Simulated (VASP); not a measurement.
# CrAgF2 (R-3m) in VASP: single point with PBEsol+U

Aim: the single point of CrAgF2 with PBEsol+U.

All numbers are computed with VASP 6.6.1; they aren't measurements. Logs are shortened: lines on timing, memory, paths and dates and some standing lists are left out, and cuts for length are marked.

### 1 Starting point

The structure is trigonal, space group R-3m (No. 166). Conventional cell: a = 3.134 Å, b = 3.134 Å, c = 19.431 Å, α = 90.00°, β = 90.00°, γ = 120.00°. Around Cr (site symmetry -3m) lie 6 F at 2.10 Å. F (site symmetry 3m) is surrounded by 3 Cr at 2.10 Å and 1 Ag at 2.17 Å. Around Ag (site symmetry -3m) lie 2 F at 2.17 Å.

The cell was built by a generator and needn't be a form met in nature.

### 2 Single point, PBEsol+U

Input file INCAR:

```
SYSTEM = CrAgF2
ALGO = Normal ; EDIFF = 1E-6
ENCUT = 520 ; GGA = PS
ISIF = 2 ; ISMEAR = -1
LASPH = .True. ; LCHARG = .True.
LDAU = .True. ; LDAUJ = 0.96 0 0
LDAUL = 2 -1 -1 ; LDAUPRINT = 1
LDAUTYPE = 1 ; LDAUU = 4.05 0 0
LELF = .True. ; LMAXMIX = 4
LREAL = .False. ; LVHAR = .True.
LWAVE = .False. ; NBANDS = 26
NELM = 150 ; PREC = Accurate
SIGMA = 0.1
```

Input file KPOINTS:

```
k-points
0
Gamma
  10 10 10
  0 0 0
```

Input file POSCAR:

```
CrAgF2
1.0
    3.1335330000      0.0000000000      0.0000000000
   -1.5667660000      2.7137240000      0.0000000000
    0.0000000000     -1.8091460000      6.4770180000
Cr F Ag
1 2 1
Direct
    0.5000000000      0.0000000000      0.5000000000
    0.1119000000      0.2238000000      0.3357000000
    0.8881000000      0.7762000000      0.6643000000
    0.0000000000      0.0000000000      0.0000000000
```

Potentials or basis: VASP PAW PBE potentials, release 64 (Cr_pv, F, Ag).

Launch:

```bash
cat potpaw_PBE.64/Cr_pv/POTCAR potpaw_PBE.64/F/POTCAR potpaw_PBE.64/Ag/POTCAR > POTCAR
mpirun -np 1 vasp_std > vasp.out
```

OUTCAR:

```text
SYSTEM = CrAgF2
   EDIFF = 1E-6
   ENCUT = 520
   GGA = PS
   ISIF = 2
   ISMEAR = -1
   LASPH = .True.
   LREAL = .False.
   NELM = 150
   PREC = Accurate

 ion  position               nearest neighbor table
   1  0.500  0.000  0.500-   2 2.10   3 2.10   2 2.10   3 2.10   2 2.10   3 2.10
   2  0.112  0.224  0.336-   1 2.10   1 2.10   1 2.10   4 2.17
   3  0.888  0.776  0.664-   1 2.10   1 2.10   1 2.10   4 2.17
   4  0.000  0.000  0.000-   2 2.17   3 2.17

  LATTYP: Found a trigonal (rhomboedric) cell.
 ALAT       =     6.7249365366
 COS(alpha) =     0.8914416228

  Lattice vectors:

 A1 = (   0.0000000000,  -1.8091460000,   6.4770180000)
 A2 = (   1.5667670000,   0.9045780000,   6.4770180000)
 A3 = (  -1.5667660000,   0.9045780000,   6.4770180000)

Analysis of symmetry for initial positions (statically):
=====================================================================
 Subroutine PRICEL returns:
 Original cell was already a primitive cell.

 Routine SETGRP: Setting up the symmetry group for a
 trigonal (rhombohedral) supercell.

 Subroutine GETGRP returns: Found 12 space group operations
 (whereof 12 operations were pure point group operations)
 out of a pool of 12 trial point group operations.

The static configuration has the point symmetry D_3d.

Analysis of symmetry for dynamics (positions and initial velocities):
=====================================================================
 Subroutine PRICEL returns:
 Original cell was already a primitive cell.

 Routine SETGRP: Setting up the symmetry group for a
 trigonal (rhombohedral) supercell.

 Subroutine GETGRP returns: Found 12 space group operations
 (whereof 12 operations were pure point group operations)
 out of a pool of 12 trial point group operations.

The dynamic configuration has the point symmetry D_3d.

 Subroutine INISYM returns: Found 12 space group operations
 (whereof 12 operations are pure point group operations),
 and found     1 'primitive' translations

----------------------------------------------------------------------------------------

                                     Primitive cell

  volume of cell :      55.0776

  direct lattice vectors                    reciprocal lattice vectors
     3.133533000  0.000000000  0.000000000     0.319128600  0.184248597  0.051463901
    -1.566766000  2.713724000  0.000000000     0.000000000  0.368497312  0.102927835
     0.000000000 -1.809146000  6.477018000     0.000000000  0.000000000  0.154392037

  length of vectors
     3.133533000  3.133536923  6.724936537     0.372074108  0.382602154  0.154392037

  position of ions in fractional coordinates (direct lattice)
     0.500000000  0.000000000  0.500000000
     0.111900000  0.223800000  0.335700000
     0.888100000  0.776200000  0.664300000
     0.000000000  0.000000000  0.000000000

  ion indices of the primitive-cell ions
   primitive index   ion index
                 1           1
                 2           2
                 3           3
                 4           4

----------------------------------------------------------------------------------------

 KPOINTS: k-points

Automatic generation of k-mesh.
 Grid dimensions read from file:
 generate k-points for:   10   10   10

 Generating k-lattice:

  Cartesian coordinates                     Fractional coordinates (reciprocal lattice)
     0.031912860  0.018424860  0.005146390     0.100000000  0.000000000  0.000000000
     0.000000000  0.036849731  0.010292783     0.000000000  0.100000000  0.000000000
     0.000000000  0.000000000  0.015439204     0.000000000  0.000000000  0.100000000

  Length of vectors
     0.037207411  0.038260215  0.015439204

  Shift w.r.t. Gamma in fractional coordinates (k-lattice)
     0.000000000  0.000000000  0.000000000

 Subroutine IBZKPT returns following result:
 ===========================================

 Found    116 irreducible k-points:

 Following reciprocal coordinates:
            Coordinates               Weight
  0.000000  0.000000  0.000000      1.000000
  0.100000  0.000000 -0.000000      6.000000
  0.200000  0.000000 -0.000000      6.000000
  0.300000  0.000000 -0.000000      6.000000
  0.400000  0.000000  0.000000      6.000000
  0.500000  0.000000  0.000000      3.000000
[... 16 lines left out ...]
  0.000000  0.300000 -0.000000      6.000000
  0.100000  0.300000  0.000000     12.000000
 [... further k-points ...]
   k-points           NKPTS =    116   k-points in BZ     NKDIM =    116   number of bands    NBANDS=     26
   number of dos      NEDOS =    301   number of ions     NIONS =      4
   total plane-waves  NPLWV =  28800
   dimension x,y,z NGX =    24 NGY =   24 NGZ =   50
   dimension x,y,z NGXF=    48 NGYF=   48 NGZF=  100
   ions per type =               1   2   1
   NGX,Y,Z   is equivalent  to a cutoff of  12.73, 12.73, 12.36 a.u.
   NGXF,Y,Z  is equivalent  to a cutoff of  25.47, 25.47, 24.72 a.u.
 SYSTEM =  CrAgF2
   PREC   = accura    normal or accurate (medium, high low for compatibility)
   ISTART =      0    job   : 0-new  1-cont  2-samecut
   ICHARG =      2    charge: 1-file 2-atom 10-const
   ISPIN  =      1    spin polarized calculation?
   LNONCOLLINEAR =      F non collinear calculations
   LSORBIT =      F    spin-orbit coupling
   LASPH  =      T    aspherical Exc in radial PAW
   ENCUT  =  520.0 eV  38.22 Ry    6.18 a.u.   5.83  5.83 12.50*2*pi/ulx,y,z
   NELM   =    150;   NELMIN=  2; NELMDL= -5     # of ELM steps
   EDIFF  = 0.1E-05   stopping-criterion for ELM
   LREAL  =      F    real-space projection
   EDIFFG = 0.1E-04   stopping-criterion for IOM
   NSW    =      0    number of steps for IOM
   IBRION =     -1    ionic relax: 0-MD 1-quasi-New 2-CG
   NFREE  =      0    steps in history (QN), initial steepest desc. (CG)
   ISIF   =      2    stress and relaxation
   ISYM   =      2    0-nonsym 1-usesym 2-fastsym
   POTIM  = 0.5000    time-step for ionic-motion
   TEBEG  =    0.0;   TEEND  =   0.0 temperature during run
   PSTRESS=    0.0 pullay stress
   NELECT =      37.0000    total number of electrons
   NUPDOWN=      -1.0000    fix difference up-down
   EMIN   =  10.00;   EMAX   =-10.00  energy-range for DOS
   EFERMI =   0.00;   METHOD = LEGACY
   ISMEAR =    -1;   SIGMA  =   0.10  broadening in eV -4-tet -1-fermi 0-gaus
   EFERMI_NEDOS =   21; number of points for ismear=-14 and -15
   IALGO  =     38    algorithm
   IMIX   =      4    mixing-type and parameters
     AMIX     =   0.40;   BMIX     =  1.00
     AMIX_MAG =   1.60;   BMIX_MAG =  1.00
  volume/ion in A,a.u.               =      13.77        92.92
  Fermi-wavevector in a.u.,A,eV,Ry     =   1.433784  2.709459 27.969993  2.055736
  Thomas-Fermi vector in A             =   2.553264
   LORBIT       =      0    0 simple, 1 ext, 2 COOP (PROOUT), +10 PAW based schemes
 LDA+U is selected, type is set to LDAUTYPE =  1
   angular momentum for each species LDAUL =     2   -1   -1
   U (eV)           for each species LDAUU =   4.0  0.0  0.0
   J (eV)           for each species LDAUJ =   1.0  0.0  0.0
   GGA     = PS    functional components
   LHFCALC =     F    Hartree Fock is set to
   AEXX    =    0.0000 exact exchange contribution
   IVDW    =     0    specifies the selected vdW correction
   LEPSILON=     F    determine dielectric tensor
   LRPA    =     F    only Hartree local field effects (RPA)
 non-spin polarized calculation
  energy-cutoff  :      520.00
  volume of cell :       55.08
 maximum number of plane-waves:      1503
   NGX = 11   NGY = 11   NGZ = 25

atom =   1  type =  1  l = 2

 onsite density matrix

spin component  1

  0.4420 -0.0000 -0.0000  0.2177  0.0000
 -0.0000  0.2331  0.0000  0.0000  0.2177
 -0.0000  0.0000  0.7638  0.0000  0.0000
  0.2177  0.0000  0.0000  0.2331  0.0000
  0.0000  0.2177  0.0000  0.0000  0.4420

spin component  2

  0.4420 -0.0000 -0.0000  0.2177  0.0000
 -0.0000  0.2331  0.0000  0.0000  0.2177
 -0.0000  0.0000  0.7638  0.0000  0.0000
  0.2177  0.0000  0.0000  0.2331  0.0000
  0.0000  0.2177  0.0000  0.0000  0.4420

 occupancies and eigenvectors

  o =  0.0961  v = -0.5325 -0.0208 -0.0000  0.8461  0.0131  0.0000  0.0000  0.0000  0.0000  0.0000      0.0000  0.0000  0.0000  0.0000  0.0000  0.0000  0.0000  0.0000  0.0000  0.0000
  o =  0.0961  v =  0.0000  0.0000  0.0000  0.0000  0.0000 -0.5325 -0.0208 -0.0000  0.8461  0.0131      0.0000  0.0000  0.0000  0.0000  0.0000  0.0000  0.0000  0.0000  0.0000  0.0000
  o =  0.0961  v =  0.0131 -0.8461 -0.0000 -0.0208  0.5325  0.0000  0.0000  0.0000  0.0000  0.0000      0.0000  0.0000  0.0000  0.0000  0.0000  0.0000  0.0000  0.0000  0.0000  0.0000
  o =  0.0961  v =  0.0000  0.0000  0.0000  0.0000  0.0000  0.0131 -0.8461 -0.0000 -0.0208  0.5325      0.0000  0.0000  0.0000  0.0000  0.0000  0.0000  0.0000  0.0000  0.0000  0.0000
  o =  0.5790  v =  0.0000  0.0000  0.0000  0.0000  0.0000 -0.7013  0.2981 -0.0000 -0.4414  0.4738      0.0000  0.0000  0.0000  0.0000  0.0000  0.0000  0.0000  0.0000  0.0000  0.0000
  o =  0.5790  v = -0.7013  0.2981 -0.0000 -0.4414  0.4738  0.0000  0.0000  0.0000  0.0000  0.0000      0.0000  0.0000  0.0000  0.0000  0.0000  0.0000  0.0000  0.0000  0.0000  0.0000
  o =  0.5790  v =  0.4738  0.4414 -0.0000  0.2981  0.7013  0.0000  0.0000  0.0000  0.0000  0.0000      0.0000  0.0000  0.0000  0.0000  0.0000  0.0000  0.0000  0.0000  0.0000  0.0000
  o =  0.5790  v =  0.0000  0.0000  0.0000  0.0000  0.0000  0.4738  0.4414 -0.0000  0.2981  0.7013      0.0000  0.0000  0.0000  0.0000  0.0000  0.0000  0.0000  0.0000  0.0000  0.0000
  o =  0.7638  v =  0.0000  0.0000  0.0000  0.0000  0.0000 -0.0000  0.0000  1.0000 -0.0000  0.0000      0.0000  0.0000  0.0000  0.0000  0.0000  0.0000  0.0000  0.0000  0.0000  0.0000
  o =  0.7638  v = -0.0000  0.0000  1.0000 -0.0000  0.0000  0.0000  0.0000  0.0000  0.0000  0.0000      0.0000  0.0000  0.0000  0.0000  0.0000  0.0000  0.0000  0.0000  0.0000  0.0000

 number of electron      37.0000002 magnetization

 Free energy of the ion-electron system (eV)
  ---------------------------------------------------
  ext. energy  EPLUGINS =         0.00000000
  ---------------------------------------------------
  free energy    TOTEN  =       -17.06829233 eV

  energy without entropy =      -16.85734733  energy(sigma->0) =      -16.96281983

 E-fermi :   5.6742     XC(G=0): -11.0593

 val. band max:        5.6731111990   @ k =   0.0000   0.5000  -0.0000
 cond. band min:       5.6788016024   @ k =   0.3000   0.3000   0.2000
 fundamental gap:      0.0056904033
 Fermi energy:         5.6741525493

 k-point     1 :       0.0000    0.0000    0.0000
  band No.  band energies     occupation
      1     -37.2430      2.00000
      2     -37.2430      2.00000
      3     -37.0265      2.00000
      4     -20.4007      2.00000
      5     -19.8357      2.00000
      6      -3.6689      2.00000
[... 18 lines left out ...]
     25      13.4978      0.00000
     26      15.0974      0.00000

 k-point     2 :       0.1000    0.0000   -0.0000
  band No.  band energies     occupation
      1     -37.2549      2.00000
      2     -37.2455      2.00000
      3     -37.0240      2.00000
      4     -20.3615      2.00000
      5     -19.8398      2.00000
      6      -3.5918      2.00000
[... 18 lines left out ...]
     25      13.4978      0.00000
     26      15.4049      0.00000

 k-point     3 :       0.2000    0.0000   -0.0000
  band No.  band energies     occupation
      1     -37.2860      2.00000
      2     -37.2519      2.00000
      3     -37.0173      2.00000
      4     -20.2580      2.00000
      5     -19.8523      2.00000
      6      -3.3917      2.00000
[... 572 lines left out ...]
 k-point    23 :       0.0000    0.3000   -0.0000
  band No.  band energies     occupation
      1     -37.3241      2.00000
      2     -37.2599      2.00000
      3     -37.0090      2.00000
      4     -20.1231      2.00000
      5     -19.8735      2.00000
      6      -3.1964      2.00000
[... 18 lines left out ...]
     25      13.4983      0.00000
     26      13.8919      0.00000

 k-point    24 :       0.1000    0.3000    0.0000
  band No.  band energies     occupation
      1     -37.3399      2.00000
      2     -37.2698      2.00000
      3     -37.0043      2.00000
      4     -20.0484      2.00000
      5     -19.8836      2.00000
      6      -3.1711      2.00000
[... 18 lines left out ...]
     25      13.3874      0.00000
     26      13.5063      0.00000

 [... further k-points ...]

------------------------ aborting loop because EDIFF is reached ----------------------------------------

  FORCE on cell =-STRESS in cart. coord.  units (eV):
  Direction    XX          YY          ZZ          XY          YZ          ZX
  --------------------------------------------------------------------------------------
  -------------------------------------------------------------------------------------
  Total       -2.8870131     -2.8870234      7.2694794     -0.0000005      0.0000037      0.0000004
  in kB      -83.9816281    -83.9819263    211.4651672     -0.0000155      0.0001088      0.0000109
  external PRESSURE =      14.5005376 kB  Pullay stress =       0.0000000 kB

 VOLUME and BASIS-vectors are now :
 -----------------------------------------------------------------------------
  energy-cutoff  :      520.00
  volume of cell :       55.08
      direct lattice vectors                 reciprocal lattice vectors
     3.133533000  0.000000000  0.000000000     0.319128600  0.184248597  0.051463901
    -1.566766000  2.713724000  0.000000000     0.000000000  0.368497312  0.102927835
     0.000000000 -1.809146000  6.477018000     0.000000000  0.000000000  0.154392037

 POSITION                                       TOTAL-FORCE (eV/Angst)
 -----------------------------------------------------------------------------------
      1.56677     -0.90457      3.23851         0.000000      0.000000      0.000000
      0.00000      0.00000      2.17433         0.000000      0.000001      1.107692
      1.56677      0.90458      4.30268        -0.000000     -0.000001     -1.107692
      0.00000      0.00000      0.00000         0.000000      0.000000      0.000000
 -----------------------------------------------------------------------------------
    total drift:                                0.000000      0.000000     -0.000000

  FREE ENERGIE OF THE ION-ELECTRON SYSTEM (eV)
  ---------------------------------------------------
  free  energy   TOTEN  =       -17.0682923330 eV

  energy  without entropy=      -16.8573473293  energy(sigma->0) =      -16.96281983
```

Run time: 2.1 min. Hardware: 1 thread of Intel Xeon Platinum 8559C (Emerald Rapids), shared host; peak memory 0.29 GiB.

Results:

- Free energy: -17.0683 eV
- Pressure: 1.5 GPa
- Largest force: 1.108 eV/Å
- Band gap on the k mesh: none (metal or under the smearing width)

Forces on the atoms (eV/Å):
```
Cr   0.000  0.000  0.000
F    0.000  0.000  1.108
F    0.000  0.000 -1.108
Ag   0.000  0.000  0.000
```

Eigenvalues of the final occupation matrices:
```csv
site,spin,trace,eigenvalues
site 1 d,1,2.11,0.10 0.10 0.58 0.58 0.76
site 1 d,2,2.11,0.10 0.10 0.58 0.58 0.76
```

Caveat: the PAW data sets were made with another functional, which shifts forces and pressure a little; an odd number of electrons without spin polarisation forces a metal; a magnetic or distorted state may lie lower; the run has no spin polarisation; U without spin polarisation on a metal has little footing. Spin polarisation is off, so any magnetic state and its effect on volume and gap are missing.
